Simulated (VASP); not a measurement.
```
CELL_PARAMETERS angstrom
      1.76143     1.01696     3.83545
     -1.76143     1.01696     3.83545
      0.00000    -2.03392     3.83545
ATOMIC_POSITIONS crystal
  O  0.94640 0.94640 0.94640
  O  0.05360 0.05360 0.05360
```

Computed with HSE06 screened hybrid, VASP's PBE PAW potentials (set 64) (plane waves; VASP). Numerical set-up: 500 eV cut-off, 6×6×6 Γ-centred mesh, Gaussian smearing of 0.050 eV, potentials O.

The run has a spin-polarised start. It ended ferromagnetic, with 2 μB per cell. Other spin orders were not tried in this run.

Problem. Which forces act on the atoms, in eV/Å?

Solution. 
```json
[
 {"atom": "O1", "Fx": "0.000", "Fy": "0.000", "Fz": "1.879"},
 {"atom": "O2", "Fx": "0.000", "Fy": "0.000", "Fz": "-1.879"}
]
```

Problem. Give the stress tensor in GPa (positive for a compressed cell).

Solution. 
```
 0.03   0.00   0.00
 0.00   0.03   0.00
 0.00   0.00  -9.02
```
The pressure is its mean diagonal, -2.98 GPa.

The structure comes from a computed database's O entry (R-3m); how it stands against other phases isn't given here. It was relaxed first, which changed the volume by +14 %. The cell and the atomic positions come from that relaxation, done with PBE.
